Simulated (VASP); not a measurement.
All values below come from PBE GGA, VASP's PBE PAW potentials (set 64) (plane waves; VASP).

A VASP calculation is set up with these files.

### INCAR
```
! general
SYSTEM  = GaSb
PREC    = Accurate
ENCUT   = 480
LREAL   = .FALSE.
LASPH   = .TRUE.

! electronic loop
EDIFF   = 1E-7
NELM    = 100
ALGO    = Normal
LMAXMIX = 4

! smearing
ISMEAR  = 1
SIGMA   = 0.1

! functional
GGA     = PE

! ions
ISIF    = 2

! output
LWAVE   = .FALSE.
LCHARG  = .FALSE.
```

**POSCAR**
```
GaSb
4.3927240
  0.0017677643   0.7071057153   0.7071057153
  0.7088734796   0.0000000000   0.7088734796
  0.7071057153   0.7071057153   0.0017677643
Ga Sb
1 1
Cartesian
  0.0000000000   0.0000000000   0.0000000000
  0.3544367398   0.3535528576   0.3544367398
```

KPOINTS:
```
Automatic mesh
0
Gamma
10 10 10
0 0 0
```

POTCAR, in this order: Ga_d Sb (PBE.64 set). Program: vasp_std.

The resulting files:

File OSZICAR:
```
       N       E                     dE             d eps       ncg     rms          rms(c)
DAV:   1     0.761969783865E+02    0.76197E+02   -0.85330E+03  4478   0.160E+03
DAV:   2    -0.184547757009E+01   -0.78042E+02   -0.75680E+02  4881   0.300E+02
DAV:   3    -0.731977394094E+01   -0.54743E+01   -0.54359E+01  5606   0.707E+01
DAV:   4    -0.741642832295E+01   -0.96654E-01   -0.96613E-01  5129   0.105E+01
DAV:   5    -0.741907347167E+01   -0.26451E-02   -0.26451E-02  5657   0.149E+00    0.301E+00
DAV:   6    -0.738022664480E+01    0.38847E-01   -0.71181E-02  6160   0.463E+00    0.180E+00
DAV:   7    -0.736970727903E+01    0.10519E-01   -0.39314E-02  5179   0.184E+00    0.338E-01
DAV:   8    -0.737062897782E+01   -0.92170E-03   -0.46985E-03  5480   0.940E-01    0.683E-02
DAV:   9    -0.737109973743E+01   -0.47076E-03   -0.68240E-04  4873   0.238E-01    0.322E-02
DAV:  10    -0.737116016181E+01   -0.60424E-04   -0.70878E-05  5361   0.560E-02    0.101E-02
DAV:  11    -0.737117529208E+01   -0.15130E-04   -0.26103E-05  4706   0.461E-02    0.373E-03
DAV:  12    -0.737117651409E+01   -0.12220E-05   -0.18632E-06  5246   0.105E-02    0.145E-03
DAV:  13    -0.737117627882E+01    0.23527E-06   -0.78497E-08  3433   0.227E-03    0.142E-04
DAV:  14    -0.737117631973E+01   -0.40914E-07   -0.22542E-08  3008   0.136E-03
   1 F= -.73711763E+01 E0= -.73712331E+01  d E =0.170239E-03
```

OUTCAR:
```
------------------------ aborting loop because EDIFF is reached ----------------------------------------
  FORCE on cell =-STRESS in cart. coord.  units (eV):
  Direction    XX          YY          ZZ          XY          YZ          ZX
  --------------------------------------------------------------------------------------
  Total        0.0328634      0.0325659      0.0328634     -0.0000000      0.0000000     -0.0943837
  in kB        0.8784990      0.8705447      0.8784990     -0.0000000      0.0000000     -2.5230479
  external PRESSURE =       0.8758475 kB  Pullay stress =       0.0000000 kB
  volume of cell :       59.94
      direct lattice vectors                 reciprocal lattice vectors
     0.007765301  3.106120246  3.106120246    -0.161375959  0.160972519  0.161375959
     3.113885547  0.000000000  3.113885547     0.160571091 -0.160972519  0.160571091
     3.106120246  3.106120246  0.007765301     0.161375959  0.160972519 -0.161375959
  FREE ENERGIE OF THE ION-ELECTRON SYSTEM (eV)
  ---------------------------------------------------
  free  energy   TOTEN  =        -7.3711763197 eV

  energy  without entropy=       -7.3713465585  energy(sigma->0) =       -7.37123307
```
(Selected blocks of OUTCAR.)

The compound is GaSb in the zinc blende structure. This cell was strained or had an atom moved on purpose.
